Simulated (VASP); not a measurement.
All values below come from LDA (Ceperley-Alder, Perdew-Zunger), VASP's LDA PAW potentials (set 64) (plane waves; VASP 6.6.1).

A VASP calculation is set up with these files.

**KPOINTS**
```
kpoints
0
gamma
  6 6 7
```

### POSCAR
```
CoSn
1.0
  2.5896823277  -4.4854612665   0.0000000000
  2.5896823277   4.4854612665   0.0000000000
  0.0000000000   0.0000000000   4.1138116931
Co Sn
3 3
Cart
  1.2948411638  -2.2427306332   4.1138116931
  2.5896823277   0.0000000000   4.1138116931
  1.2948411638   2.2427306332   4.1138116931
  0.0000000000   0.0000000000   4.1138116931
  2.5896823277   1.4951567458   2.0569058465
  2.5896823277  -1.4951567458   2.0569058465
```

INCAR:
```
MAGMOM = ...
LWAVE = .FALSE.
LCHARG = .FALSE.
ALGO = Normal
LREAL = .FALSE.
LASPH = .TRUE.
NSW = 60   # most ionic steps
EDIFFG = -0.02   # ionic stop
SYSTEM = CoSn
SIGMA = 0.1   # width (eV)
NELM = 100
EDIFF = 1E-6
ISMEAR = 1
PREC = Accurate
LORBIT = 10
ENCUT = 400
ISIF = 3   # ions, shape and volume
LMAXMIX = 4   # l cut-off of mixed one-centre charges
ISPIN = 2   # spin-polarised
IBRION = 2
```

POTCAR, in this order: Co Sn_d (LDA.64 set). Program: vasp_std.

Output

OSZICAR:
```
       N       E                     dE             d eps       ncg     rms          rms(c)
DAV:   1     0.646351130787E+03    0.64635E+03   -0.26505E+04  5262   0.211E+03
DAV:   2     0.626006428637E+02   -0.58375E+03   -0.56087E+03  5152   0.534E+02
DAV:   3    -0.349876980408E+02   -0.97588E+02   -0.94787E+02  5390   0.203E+02
DAV:   4    -0.397908454874E+02   -0.48031E+01   -0.47804E+01  5874   0.525E+01
DAV:   5    -0.399346761517E+02   -0.14383E+00   -0.14381E+00  7084   0.807E+00    0.208E+01
DAV:   6    -0.452174846041E+02   -0.52828E+01   -0.31177E+01  6268   0.593E+01    0.229E+01
DAV:   7    -0.390541884570E+02    0.61633E+01   -0.20078E+01  6072   0.464E+01    0.694E+00
DAV:   8    -0.391680830361E+02   -0.11389E+00   -0.19777E+00  6038   0.100E+01    0.308E+00
DAV:   9    -0.391321115205E+02    0.35972E-01   -0.32992E-01  5886   0.554E+00    0.170E+00
DAV:  10    -0.391341802499E+02   -0.20687E-02   -0.31664E-02  6528   0.192E+00    0.554E-01
DAV:  11    -0.391310087057E+02    0.31715E-02   -0.74788E-03  5850   0.701E-01    0.220E-01
DAV:  12    -0.391306477030E+02    0.36100E-03   -0.95856E-04  6716   0.238E-01    0.139E-01
DAV:  13    -0.391306040989E+02    0.43604E-04   -0.16132E-04  6552   0.118E-01    0.425E-02
DAV:  14    -0.391305982986E+02    0.58003E-05   -0.26440E-05  6718   0.473E-02    0.173E-02
DAV:  15    -0.391305986892E+02   -0.39065E-06   -0.55359E-06  5564   0.190E-02
   1 F= -.39130599E+02 E0= -.39131686E+02  d E =-.391306E+02  mag=    -0.0003
       N       E                     dE             d eps       ncg     rms          rms(c)
DAV:   1    -0.391353955320E+02   -0.47972E-02   -0.13466E-01  5908   0.229E+00    0.370E-01
DAV:   2    -0.391326750044E+02    0.27205E-02   -0.81566E-03  6170   0.124E+00    0.224E-01
DAV:   3    -0.391311643638E+02    0.15106E-02   -0.30130E-03  6956   0.656E-01    0.998E-02
DAV:   4    -0.391311204276E+02    0.43936E-04   -0.14017E-03  5656   0.424E-01    0.401E-02
DAV:   5    -0.391311010869E+02    0.19341E-04   -0.97751E-05  6868   0.136E-01    0.169E-02
DAV:   6    -0.391310995011E+02    0.15858E-05   -0.14581E-05  6918   0.318E-02    0.649E-03
DAV:   7    -0.391310995825E+02   -0.81305E-07   -0.31527E-06  3754   0.235E-02
   2 F= -.39131100E+02 E0= -.39132527E+02  d E =-.500893E-03  mag=     0.0000
```

File OUTCAR:
```
------------------------ aborting loop because EDIFF is reached ----------------------------------------
  FORCE on cell =-STRESS in cart. coord.  units (eV):
  Direction    XX          YY          ZZ          XY          YZ          ZX
  --------------------------------------------------------------------------------------
  Total       -0.0119153     -0.0119153     -0.0876737      0.0000000      0.0000000     -0.0000000
  in kB       -0.1997264     -0.1997264     -1.4696067      0.0000000      0.0000000     -0.0000000
  external PRESSURE =      -0.6230198 kB  Pullay stress =       0.0000000 kB
  volume of cell :       95.58
      direct lattice vectors                 reciprocal lattice vectors
     2.586553040 -4.480041181  0.000000000     0.193307461 -0.111606117 -0.000000000
     2.586553040  4.480041181  0.000000000     0.193307461  0.111606117 -0.000000000
     0.000000000  0.000000000  4.124255049    -0.000000000  0.000000000  0.242468031
 POSITION                                       TOTAL-FORCE (eV/Angst)
 -----------------------------------------------------------------------------------
      1.29328     -2.24002      0.00000        -0.000000     -0.000000      0.000000
      2.58655      0.00000      0.00000        -0.000000     -0.000000      0.000000
      1.29328      2.24002      0.00000        -0.000000     -0.000000      0.000000
      0.00000      0.00000      0.00000        -0.000000     -0.000000      0.000000
      2.58655      1.49335      2.06213        -0.000000     -0.000000      0.000000
      2.58655     -1.49335      2.06213         0.000000      0.000000     -0.000000
 -----------------------------------------------------------------------------------
    total drift:                                0.000000      0.000000      0.000000
  FREE ENERGIE OF THE ION-ELECTRON SYSTEM (eV)
  ---------------------------------------------------
  free  energy   TOTEN  =       -39.1310995825 eV

  energy  without entropy=      -39.1353817330  energy(sigma->0) =      -39.13252697

 total charge

# of ion       s       p       d       tot
------------------------------------------
    1        0.422   0.507   7.533   8.462
    2        0.422   0.507   7.533   8.462
    3        0.422   0.507   7.533   8.462
    4        1.172   1.169  10.055  12.396
    5        1.144   1.326  10.090  12.561
    6        1.144   1.326  10.090  12.561
--------------------------------------------------
tot          4.727   5.342  52.833  62.902

 magnetization (x)

# of ion       s       p       d       tot
------------------------------------------
    1        0.000  -0.000   0.000   0.000
    2        0.000  -0.000   0.000   0.000
    3        0.000  -0.000   0.000   0.000
    4       -0.000  -0.000  -0.000  -0.000
    5       -0.000  -0.000  -0.000  -0.000
    6       -0.000  -0.000  -0.000  -0.000
--------------------------------------------------
tot         -0.000  -0.000   0.000   0.000

 reached required accuracy - stopping structural energy minimisation
```
(Selected blocks of OUTCAR.)

File CONTCAR:
```
CoSn
   1.00000000000000
     2.5865530396981731   -4.4800411810537861    0.0000000000000000
     2.5865530396981731    4.4800411810537861    0.0000000000000000
     0.0000000000000000    0.0000000000000000    4.1242550492820804
  Co              Sn
     3     3
Direct
     0.5000000000000000    0.0000000000000000    0.0000000000000000
     0.5000000000000000    0.5000000000000000    0.0000000000000000
     0.0000000000000000    0.5000000000000000    0.0000000000000000
     0.0000000000000000    0.0000000000000000    0.0000000000000000
     0.3333330000000032    0.6666669999999968    0.5000000000000000
     0.6666669999999968    0.3333330000000032    0.5000000000000000
```

The compound is CoSn in the sg191 structure. This run relaxes it. It started spin-polarised and ended non-magnetic. Symmetry was kept, so distortions that lower it aren't found. The start is the result of an earlier pass.
